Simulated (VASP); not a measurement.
Calculation: LDA (Ceperley-Alder, Perdew-Zunger), VASP's LDA PAW potentials (set 64) (plane waves; VASP).

A VASP calculation is set up with these files.

**INCAR**
```
SYSTEM = InP
PREC = Accurate
ENCUT = 500
EDIFF = 1E-6
NELM = 100
ALGO = Normal
LREAL = .FALSE.
LASPH = .TRUE.
ISMEAR = 0
SIGMA = 0.05
LMAXMIX = 4
LWAVE = .FALSE.
LCHARG = .FALSE.
IBRION = 2
ISIF = 3
NSW = 30
EDIFFG = -0.01
LATTICE_CONSTRAINTS = .FALSE. .FALSE. .TRUE.
```

### POSCAR
```
InP
1
    4.0020552893     0.0000000000     0.0000000000
    0.0000000000     4.0020552893     0.0000000000
    0.0000000000     0.0000000000     5.9482932052
In P
2 2
Direct
  0.0000000000   0.0000000000   0.0000000000
  0.5000000000   0.5000000000   0.5000000000
  0.5000000000   0.0000000000   0.2500000000
  0.0000000000   0.5000000000   0.7500000000
```

KPOINTS:
```
Regular mesh
0
gamma
6 6 4
```

POTCAR, in this order: In_d P (LDA.64 set). Program: vasp_std.

The resulting files:

### OSZICAR
```
       N       E                     dE             d eps       ncg     rms          rms(c)
DAV:   1     0.293777536974E+03    0.29378E+03   -0.16654E+04  1320   0.184E+03
DAV:   2     0.108176413304E+02   -0.28296E+03   -0.27810E+03  1344   0.421E+02
DAV:   3    -0.189856277785E+02   -0.29803E+02   -0.29578E+02  1644   0.153E+02
DAV:   4    -0.201564238502E+02   -0.11708E+01   -0.11682E+01  1632   0.315E+01
DAV:   5    -0.202160432674E+02   -0.59619E-01   -0.59612E-01  1976   0.629E+00    0.911E+00
DAV:   6    -0.193788352124E+02    0.83721E+00   -0.17813E+00  1806   0.196E+01    0.517E+00
DAV:   7    -0.192937853250E+02    0.85050E-01   -0.69671E-01  2034   0.560E+00    0.164E+00
DAV:   8    -0.192814040528E+02    0.12381E-01   -0.96028E-02  2028   0.382E+00    0.745E-01
DAV:   9    -0.192803118334E+02    0.10922E-02   -0.15697E-02  1812   0.210E+00    0.279E-01
DAV:  10    -0.192799379034E+02    0.37393E-03   -0.16612E-03  2064   0.600E-01    0.113E-01
DAV:  11    -0.192799439726E+02   -0.60692E-05   -0.36458E-04  2062   0.184E-01    0.130E-01
DAV:  12    -0.192799413255E+02    0.26470E-05   -0.59676E-05  1778   0.601E-02    0.277E-02
DAV:  13    -0.192799408730E+02    0.45250E-06   -0.40782E-06  1298   0.187E-02
   1 F= -.19279941E+02 E0= -.19279941E+02  d E =-.192799E+02
       N       E                     dE             d eps       ncg     rms          rms(c)
DAV:   1    -0.193146723028E+02   -0.34731E-01   -0.10344E+00  1618   0.165E+01    0.116E+00
DAV:   2    -0.192899058507E+02    0.24766E-01   -0.77735E-02  1610   0.520E+00    0.486E-01
DAV:   3    -0.192839692438E+02    0.59366E-02   -0.14606E-02  1672   0.232E+00    0.180E-01
DAV:   4    -0.192836722189E+02    0.29702E-03   -0.13452E-03  1586   0.402E-01    0.103E-01
DAV:   5    -0.192835931523E+02    0.79067E-04   -0.13593E-04  2146   0.167E-01    0.493E-02
DAV:   6    -0.192835952636E+02   -0.21114E-05   -0.29021E-05  1708   0.511E-02    0.217E-02
DAV:   7    -0.192835951649E+02    0.98759E-07   -0.95468E-07   804   0.115E-02
   2 F= -.19283595E+02 E0= -.19283595E+02  d E =-.365429E-02
       N       E                     dE             d eps       ncg     rms          rms(c)
DAV:   1    -0.192840369212E+02   -0.44166E-03   -0.13007E-02  1612   0.183E+00    0.132E-01
DAV:   2    -0.192837215829E+02    0.31534E-03   -0.99107E-04  1598   0.595E-01    0.548E-02
DAV:   3    -0.192836471219E+02    0.74461E-04   -0.18469E-04  1666   0.261E-01    0.208E-02
DAV:   4    -0.192836434207E+02    0.37012E-05   -0.18746E-05  1570   0.470E-02    0.120E-02
DAV:   5    -0.192836422893E+02    0.11314E-05   -0.81097E-07   762   0.197E-02    0.273E-03
DAV:   6    -0.192836423742E+02   -0.84910E-07   -0.10859E-06   738   0.115E-02
   3 F= -.19283642E+02 E0= -.19283642E+02  d E =-.370150E-02
```

### OUTCAR
```
------------------------ aborting loop because EDIFF is reached ----------------------------------------
  FORCE on cell =-STRESS in cart. coord.  units (eV):
  Direction    XX          YY          ZZ          XY          YZ          ZX
  --------------------------------------------------------------------------------------
  Total        1.8235095      1.8235095      0.0106159      0.0000000      0.0000000      0.0000000
  in kB       30.3629850     30.3629850      0.1767630      0.0000000      0.0000000      0.0000000
  external PRESSURE =      20.3009110 kB  Pullay stress =       0.0000000 kB
  volume of cell :       96.22
      direct lattice vectors                 reciprocal lattice vectors
     4.002055289  0.000000000  0.000000000     0.249871610  0.000000000  0.000000000
     0.000000000  4.002055289  0.000000000     0.000000000  0.249871610  0.000000000
     0.000000000  0.000000000  6.007696317     0.000000000  0.000000000  0.166453154
  FREE ENERGIE OF THE ION-ELECTRON SYSTEM (eV)
  ---------------------------------------------------
  free  energy   TOTEN  =       -19.2836423742 eV

  energy  without entropy=      -19.2836423742  energy(sigma->0) =      -19.28364237

 reached required accuracy - stopping structural energy minimisation
```
(Selected blocks of OUTCAR.)

### CONTCAR
```
InP
   1.00000000000000
     4.0020552893000003    0.0000000000000000    0.0000000000000000
     0.0000000000000000    4.0020552893000003    0.0000000000000000
     0.0000000000000000    0.0000000000000000    6.0076963173749220
  In              P
     2     2
Direct
     0.0000000000000000    0.0000000000000000    0.0000000000000000
     0.5000000000000000    0.5000000000000000    0.5000000000000000
     0.5000000000000000    0.0000000000000000    0.2500000000000000
     0.0000000000000000    0.5000000000000000    0.7500000000000000
```

OUTCAR:
```
 val. band max:        5.6297545156   @ k =   0.0000   0.0000   0.0000

 cond. band min:       6.2586467053   @ k =   0.0000   0.0000   0.0000


 Fermi energy:         5.8447756732

 k-point     1 :       0.0000    0.0000    0.0000
  band No.  band energies     occupation
      1      -8.9816      2.00000
      2      -8.7894      2.00000
      3      -8.7625      2.00000
      4      -8.7625      2.00000
      5      -8.6483      2.00000
      6      -8.6483      2.00000
      7      -8.6455      2.00000
      8      -8.5969      2.00000
      9      -8.5943      2.00000
     10      -8.5615      2.00000
     11      -6.3338      2.00000
     12      -3.8632      2.00000
     13      -0.7951      2.00000
     14       3.2548      2.00000
     15       3.2548      2.00000
     16       5.3022      2.00000
     17       5.6298      2.00000
     18       5.6298      2.00000
     19       6.2586      0.00000
     20       7.2911      0.00000
     21       8.0114      0.00000
     22       9.4714      0.00000

 k-point     2 :       0.1667    0.0000    0.0000
  band No.  band energies     occupation
      1      -8.9656      2.00000
      2      -8.7941      2.00000
      3      -8.7730      2.00000
      4      -8.7542      2.00000
      5      -8.6723      2.00000
      6      -8.6552      2.00000
      7      -8.6296      2.00000
      8      -8.5987      2.00000
      9      -8.5929      2.00000
     10      -8.5706      2.00000
     11      -6.0975      2.00000
     12      -3.8008      2.00000
     13      -0.6818      2.00000
     14       2.4108      2.00000
     15       3.4442      2.00000
     16       3.8914      2.00000
     17       4.7625      2.00000
     18       5.5463      2.00000
     19       7.4265      0.00000
     20       7.7635      0.00000
     21       9.1596      0.00000
     22       9.2582      0.00000

 k-point     3 :       0.3333    0.0000    0.0000
  band No.  band energies     occupation
      1      -8.9354      2.00000
...
```

Unless said otherwise, spin-orbit coupling is left out, though it shifts the bands of the heavy elements here.

The compound is InP in the zinc blende structure. This cell is a film held at an in-plane strain of -3 % and -3 %. Symmetry was kept, so distortions that lower it aren't found.
